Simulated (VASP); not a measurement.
A run of VASP 6.6.1 is set up as follows.

The input INCAR:

```
SYSTEM = LaTe
PREC = Accurate
ENCUT = 520
EDIFF = 1E-7
ISMEAR = -1
SIGMA = 0.05
LREAL = .False.
LASPH = .True.
NELM = 80
ALGO = Fast
ISIF = 2
LWAVE = .False.
LCHARG = .True.
GGA = PE
LELF = .True.
LVHAR = .True.
NBANDS = 16
```

KPOINTS

```
Automatic mesh
0
Gamma
  20 20 20
  0 0 0
```

POSCAR

```
LaTe
1.0
    0.0000000000      3.2437784207      3.2437784207
    3.2437784207      0.0000000000      3.2437784207
    3.2437784207      3.2437784207      0.0000000000
La Te
1 1
Direct
    0.0000000000      0.0000000000      0.0000000000
    0.5000000000      0.5000000000      0.5000000000
```

Potentials or basis: VASP PAW PBE potentials, release 64 (La, Te).

Command:

```sh
$ cat potpaw_PBE.64/La/POTCAR potpaw_PBE.64/Te/POTCAR > POTCAR
$ mpirun -np 1 vasp_std > vasp.out
```

**Question.** Predict the band gap on the k mesh.

**Answer.** None (metal or under the smearing width).

**Question.** Predict the pressure.

**Answer.** -0.1 GPa.

Spin-orbit coupling is left out, which matters for the levels of La, Te.

Cost: the PBE single point behind this (2 atoms in its input) needed 12 min of wall time on one MPI rank of Intel Xeon Platinum 8375C (Ice Lake). The host was shared with other jobs.
